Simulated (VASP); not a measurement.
# From one sheet to two: 1T-TiSe2 monolayer, part 4 of 5

What are the lattice, gap and band positions of 1T-TiSe2 monolayer, and what does a second sheet change?

VASP 6.6.1, plane waves and PAW; the level of theory is named at each step.

So far. Step 12 (A rigid stacking): Energy at zero smearing: -38.14287 eV.

## Step 13: A rigid stacking

Level of this step: PBE with D3(BJ), no spin polarisation; plane waves and PAW (Ti, Se) (VASP).

Input file INCAR:

```
SYSTEM = TiSe2
PREC = Normal
ENCUT = 350
EDIFF = 1E-05
NELM = 120
ISMEAR = 0
SIGMA = 0.03
LREAL = .FALSE.
ALGO = Fast
GGA = PE
IVDW = 12
NBANDS = 22
LASPH = .TRUE.
LORBIT = 11
LWAVE = .FALSE.
LCHARG = .FALSE.
KPAR = 4
IDIPOL = 3
LDIPOL = .TRUE.
DIPOL = 0.5 0.5 0.5
```

Input file POSCAR:

```
TiSe2
1.0
    3.4617157883      0.0000000000      0.0000000000
   -1.7308578941      2.9979338133      0.0000000000
    0.0000000000      0.0000000000     26.3989181816
Ti Se
2 4
Direct
    0.0000000000      0.0000000000      0.3816341800
    0.3333333300      0.6666666700      0.6183658200
    0.3333333300      0.6666666700      0.3219828900
    0.6666666700      0.3333333300      0.4412854700
    0.0000000000      1.0000000000      0.5587145300
    0.6666666700      0.3333333300      0.6780171100
```

Input file KPOINTS:

```
Automatic mesh
0
Gamma
12 12 1
0 0 0
```

Potentials, in the order of the species: Ti and Se (PBE family, release 64).

Command:

```console
$ mpirun -np 4 vasp_std
```

The log of the run:

```text
[... set-up lines as in an earlier step ...]
 entering main loop
       N       E                     dE             d eps       ncg     rms          rms(c)
DAV:   1     0.227679633548E+03    0.22768E+03   -0.88819E+03   836   0.831E+02
DAV:   2    -0.544148802763E+01   -0.23312E+03   -0.22450E+03  1174   0.208E+02
DAV:   3    -0.406870114642E+02   -0.35246E+02   -0.33964E+02  1126   0.880E+01
DAV:   4    -0.419359334174E+02   -0.12489E+01   -0.12322E+01  1026   0.185E+01
[...]
RMM:  23    -0.360624622658E+02   -0.14972E-04   -0.70521E-07   324   0.442E-03    0.159E-03
RMM:  24    -0.360624731047E+02   -0.10839E-04   -0.64508E-07   328   0.439E-03    0.865E-04
RMM:  25    -0.360624810084E+02   -0.79037E-05   -0.89554E-07   342   0.481E-03
   1 F= -.38259346E+02 E0= -.38258996E+02  d E =-.700487E-03
```

Wall time 18 s (4 MPI ranks of Intel Xeon Platinum 8488C (Sapphire Rapids), shared host); peak memory 0.81 GiB.

From OUTCAR (step 13):

```text
 Edisp (eV)   -2.19687

  Total      -0.23955    -0.23955    -0.51692    -0.00000     0.00000    -0.00000
  in kB      -1.40088    -1.40088    -3.02295    -0.00000     0.00000    -0.00000
  external pressure =       -1.94 kB  Pullay stress =        0.00 kB

 POSITION                                       TOTAL-FORCE (eV/Angst)
 -----------------------------------------------------------------------------------
      0.00000      0.00000     10.07473         0.000000     -0.000000      0.056159
     -0.00000      1.99862     16.32419         0.000000      0.000000     -0.108931
     -0.00000      1.99862      8.50000        -0.000000      0.000000      0.008622
      1.73086      0.99931     11.64946         0.000000      0.000000      0.009646
      0.00000      0.00000     14.74946         0.000000      0.000000      0.025008
      1.73086      0.99931     17.89892         0.000000      0.000000      0.009495
 -----------------------------------------------------------------------------------
    total drift:                               -0.000008      0.000005     -0.000779

  FREE ENERGIE OF THE ION-ELECTRON SYSTEM (eV)
  ---------------------------------------------------
  free  energy   TOTEN  =       -38.2593464742 eV

  energy  without entropy=      -38.2586459873  energy(sigma->0) =      -38.25899623

[... 2 parts as in an earlier step ...]

[... 1 further part left out ...]
[key lines of the parts left out:]
E-fermi :  -1.2315
```

Energy at zero smearing: -38.25900 eV.

## Step 14: Relaxing the bilayer

The lowest stacking relaxes at the monolayer's lattice.

Changes to INCAR since step 13:

```diff
@@ -3,3 +3,3 @@
 ENCUT = 350
-EDIFF = 1E-05
+EDIFF = 1E-06
 NELM = 120
@@ -17,2 +17,8 @@
 KPAR = 4
+IBRION = 2
+NSW = 50
+ISIF = 2
+EDIFFG = -0.015
+POTIM = 0.4
+MAXMIX = 40
 IDIPOL = 3
```

Input file POSCAR:

```
TiSe2
1.0
    3.4617157883      0.0000000000      0.0000000000
   -1.7308578941      2.9979338133      0.0000000000
    0.0000000000      0.0000000000     26.3989181816
Ti Se
2 4
Direct
    0.0000000000      0.0000000000      0.3816341800
    0.0000000000      0.0000000000      0.6183658200
    0.3333333300      0.6666666700      0.3219828900
    0.6666666700      0.3333333300      0.4412854700
    0.3333333300      0.6666666700      0.5587145300
    0.6666666700      0.3333333300      0.6780171100
```

KPOINTS is that of step 13.

Command:

```console
$ mpirun -np 4 vasp_std
```

The log of the run:

```text
[... set-up lines as in an earlier step ...]
 entering main loop
       N       E                     dE             d eps       ncg     rms          rms(c)
[... 5 cycles as in an earlier step ...]
RMM:   6    -0.386478395374E+02    0.33270E+01   -0.56151E+01   904   0.398E+01    0.957E+00
RMM:   7    -0.369873233537E+02    0.16605E+01   -0.24824E+01   859   0.311E+01    0.109E+01
RMM:   8    -0.361416351647E+02    0.84569E+00   -0.60915E+00   836   0.168E+01    0.422E+00
RMM:   9    -0.361026722720E+02    0.38963E-01   -0.10877E+00   879   0.650E+00    0.197E+00
RMM:  10    -0.360867097331E+02    0.15963E-01   -0.57722E-01   891   0.348E+00    0.800E-01
RMM:  11    -0.360775344860E+02    0.91752E-02   -0.66593E-02   855   0.140E+00    0.259E-01
RMM:  12    -0.360784669856E+02   -0.93250E-03   -0.17764E-02   843   0.511E-01    0.178E-01
RMM:  13    -0.360792491653E+02   -0.78218E-03   -0.39095E-03   869   0.304E-01    0.264E-01
RMM:  14    -0.360786219924E+02    0.62717E-03   -0.23357E-03   846   0.283E-01    0.821E-02
RMM:  15    -0.360786704852E+02   -0.48493E-04   -0.11310E-03   869   0.121E-01    0.174E-02
RMM:  16    -0.360788116648E+02   -0.14118E-03   -0.14055E-04   870   0.603E-02    0.228E-02
RMM:  17    -0.360788949298E+02   -0.83265E-04   -0.90732E-05   846   0.454E-02    0.169E-02
RMM:  18    -0.360789374790E+02   -0.42549E-04   -0.38312E-05   819   0.227E-02    0.952E-03
RMM:  19    -0.360789945103E+02   -0.57031E-04   -0.15155E-05   764   0.164E-02    0.975E-03
RMM:  20    -0.360790001669E+02   -0.56566E-05   -0.72604E-06   730   0.185E-02    0.282E-03
RMM:  21    -0.360790174268E+02   -0.17260E-04   -0.13290E-05   803   0.123E-02    0.611E-03
RMM:  22    -0.360790313405E+02   -0.13914E-04   -0.22989E-06   602   0.943E-03    0.417E-03
RMM:  23    -0.360790372458E+02   -0.59053E-05   -0.19590E-06   550   0.426E-03    0.176E-03
RMM:  24    -0.360790433238E+02   -0.60780E-05   -0.54262E-07   521   0.293E-03    0.120E-03
RMM:  25    -0.360790464602E+02   -0.31365E-05   -0.24167E-07   477   0.221E-03    0.864E-04
RMM:  26    -0.360790475177E+02   -0.10575E-05   -0.15338E-07   409   0.207E-03    0.984E-04
RMM:  27    -0.360790477400E+02   -0.22223E-06   -0.39474E-08   325   0.147E-03
   1 F= -.38276238E+02 E0= -.38275430E+02  d E =-.382762E+02
 curvature:   0.00 expect dE= 0.000E+00 dE for cont linesearch  0.000E+00
 trial: gam= 0.00000 g(F)=  0.116E-02 g(S)=  0.000E+00 ort = 0.000E+00 (trialstep = 0.100E+01)
 search vector abs. value=  0.116E-02
 bond charge predicted
       N       E                     dE             d eps       ncg     rms          rms(c)
DAV:   1    -0.360793520308E+02   -0.30451E-03   -0.31808E-02   860   0.880E-01    0.595E-02
RMM:   2    -0.360793546837E+02   -0.26528E-05   -0.57328E-04   840   0.138E-01    0.419E-02
RMM:   3    -0.360792909568E+02    0.63727E-04   -0.22168E-04   844   0.833E-02    0.289E-02
RMM:   4    -0.360793128322E+02   -0.21875E-04   -0.76989E-05   861   0.489E-02    0.865E-03
RMM:   5    -0.360793124588E+02    0.37342E-06   -0.11285E-05   805   0.207E-02    0.163E-02
RMM:   6    -0.360793131827E+02   -0.72388E-06   -0.25616E-06   608   0.103E-02
   2 F= -.38277105E+02 E0= -.38276294E+02  d E =-.867443E-03
[... from here on, the cycles between the ionic steps are left out ...]
   3 F= -.38277382E+02 E0= -.38276572E+02  d E =-.114466E-02
   4 F= -.38278130E+02 E0= -.38277318E+02  d E =-.747750E-03
   5 F= -.38280310E+02 E0= -.38279494E+02  d E =-.292810E-02
   6 F= -.38284299E+02 E0= -.38283471E+02  d E =-.691685E-02
   7 F= -.38290626E+02 E0= -.38289774E+02  d E =-.132438E-01
   8 F= -.38295085E+02 E0= -.38294182E+02  d E =-.177025E-01
   9 F= -.38295926E+02 E0= -.38295016E+02  d E =-.840809E-03
  10 F= -.38297906E+02 E0= -.38297000E+02  d E =-.282121E-02
  11 F= -.38299436E+02 E0= -.38298663E+02  d E =-.435129E-02
  12 F= -.38299437E+02 E0= -.38298653E+02  d E =-.435179E-02
  13 F= -.38299756E+02 E0= -.38298974E+02  d E =-.319850E-03
  14 F= -.38300379E+02 E0= -.38299599E+02  d E =-.942049E-03
  15 F= -.38300144E+02 E0= -.38299375E+02  d E =-.707397E-03
 curvature:  25.43 expect dE= 0.802E-02 dE for cont linesearch  0.816E-03
 ZBRENT: bracketing found
 ZBRENT: interpolating
 opt :   4.1682  next Energy=   -38.300509 (dE=-0.107E-02)
 bond charge predicted
       N       E                     dE             d eps       ncg     rms          rms(c)
DAV:   1    -0.360300716423E+02    0.57085E-02   -0.55047E-01   836   0.357E+00    0.294E-01
RMM:   2    -0.360315437125E+02   -0.14721E-02   -0.20746E-02   843   0.809E-01    0.722E-02
RMM:   3    -0.360318355013E+02   -0.29179E-03   -0.25199E-03   866   0.306E-01    0.189E-02
RMM:   4    -0.360318742906E+02   -0.38789E-04   -0.38134E-04   891   0.121E-01    0.147E-02
RMM:   5    -0.360318842496E+02   -0.99590E-05   -0.77369E-05   892   0.520E-02    0.104E-02
RMM:   6    -0.360318852055E+02   -0.95593E-06   -0.14357E-05   775   0.220E-02    0.850E-03
RMM:   7    -0.360318850257E+02    0.17986E-06   -0.25336E-06   591   0.999E-03
  16 F= -.38300516E+02 E0= -.38299741E+02  d E =-.107979E-02
 curvature:  -4.06 expect dE=-0.479E-04 dE for cont linesearch -0.647E-09
 trial: gam= 0.12819 g(F)=  0.118E-04 g(S)=  0.000E+00 ort = 0.660E-06 (trialstep = 0.137E+01)
 search vector abs. value=  0.569E-04
 reached required accuracy - stopping structural energy minimisation
```

The job ended after 1.7 min (4 MPI ranks; peak memory 0.9 GiB; 6.6 min of CPU time).

OUTCAR, selected parts (step 14):

```text
   NELECT =      32.0000    total number of electrons

 Edisp (eV)   -2.26436

 E-fermi :  -1.2226

 k-point     1 :       0.0000    0.0000    0.0000
  band No.  band energies     occupation
    ...
      8      -3.3141      2.00000
      9      -3.3141      2.00000
     10      -3.2746      2.00000
     11      -3.2746      2.00000
     12      -1.9303      2.00000
     13      -0.7055      0.00000
     14      -0.7055      0.00000
     15      -0.6960      0.00000
     16      -0.6960      0.00000
     17      -0.6408      0.00000
    ...

 Edisp (eV)   -2.26863

  Total       0.17209     0.17209     0.01746     0.00000     0.00000    -0.00000
  in kB       1.00638     1.00638     0.10213     0.00000     0.00000    -0.00000
  external pressure =        0.70 kB  Pullay stress =        0.00 kB

 POSITION                                       TOTAL-FORCE (eV/Angst)
 -----------------------------------------------------------------------------------
      0.00000      0.00000     10.24446         0.000000      0.000000     -0.007692
      0.00000      0.00000     16.15446         0.000000      0.000000      0.007692
     -0.00000      1.99862      8.66719         0.000000      0.000000     -0.004298
      1.73086      0.99931     11.80105        -0.000000     -0.000000      0.008685
     -0.00000      1.99862     14.59787        -0.000000      0.000000     -0.008685
      1.73086      0.99931     17.73173        -0.000000      0.000000      0.004298
 -----------------------------------------------------------------------------------
    total drift:                               -0.000000      0.000000     -0.000000

  FREE ENERGIE OF THE ION-ELECTRON SYSTEM (eV)
  ---------------------------------------------------
  free  energy   TOTEN  =       -38.3005164207 eV

  energy  without entropy=      -38.2989654969  energy(sigma->0) =      -38.29974096

 vacuum level on the upper side and lower side of the slab         3.899         3.899

[... 10 parts as in an earlier step ...]

[... 9 further parts left out ...]
```

The steps of the relaxation:

```
step  energy less that of the first step (eV)  largest force (eV/Å)
   1                                   0.0000                0.1224
   2                                  -0.0009                0.0595
   3                                  -0.0011                0.0648
   4                                  -0.0019                0.0650
   5                                  -0.0041                0.0708
   6                                  -0.0081                0.0836
   7                                  -0.0144                0.1057
   8                                  -0.0188                0.1670
   9                                  -0.0197                0.1557
  10                                  -0.0217                0.1251
  11                                  -0.0232                0.0661
  12                                  -0.0232                0.0676
  13                                  -0.0235                0.0556
  14                                  -0.0241                0.0183
  15                                  -0.0239                0.0541
  16                                  -0.0243                0.0087
```

The atoms that moved most (Å):

```
atom     dx     dy      dz  length
 Ti1  0.000  0.000   0.170   0.170
 Ti2  0.000  0.000  -0.170   0.170
 Se3  0.000  0.000   0.167   0.167
 Se6  0.000  0.000  -0.167   0.167
 Se5  0.000  0.000  -0.152   0.152
 Se4  0.000  0.000   0.152   0.152
```

The relaxed structure:

```xyz
6
Lattice="3.4617 0.0000 0.0000 -1.7309 2.9979 0.0000 0.0000 0.0000 26.3989" Properties=species:S:1:pos:R:3
Ti    0.0000    0.0000   10.2445
Ti    0.0000    0.0000   16.1545
Se    0.0000    1.9986    8.6672
Se    1.7309    0.9993   11.8011
Se    0.0000    1.9986   14.5979
Se    1.7309    0.9993   17.7317
```

Numbers from this step:

| Property | Result |
| --- | --- |
| electronic cycles | 149 |
| free energy (TOTEN) | -38.30 eV |
| energy at zero smearing | -38.30 eV |
| Fermi energy | -1.223 eV |
| dipole moment | 0, 0, 0 e·Å |

The run ended after 16 ionic steps, 0.024 eV below its first step, once the forces on the free atoms met EDIFFG = -0.015.

(Part 4 of 5 ends here.)

[Lines on the potential files, build, host, timing and source positions are cut from VASP's logs without a mark.]

[Logs are printed without paths, hosts, clocks, repeated set-up lines and the standing remarks that a program may print on its own settings, such as how far it seeks lower states.]

[Hosts, paths, dates, database ids (printed as entryN), source tags and the programs' standing remarks are cut or masked in the printed files.]

[Runs that stopped without an error message from VASP are left out.]

[In band tables of VASP the shares of atoms and orbitals are scaled to a sum of 1 inside the atoms' spheres.]
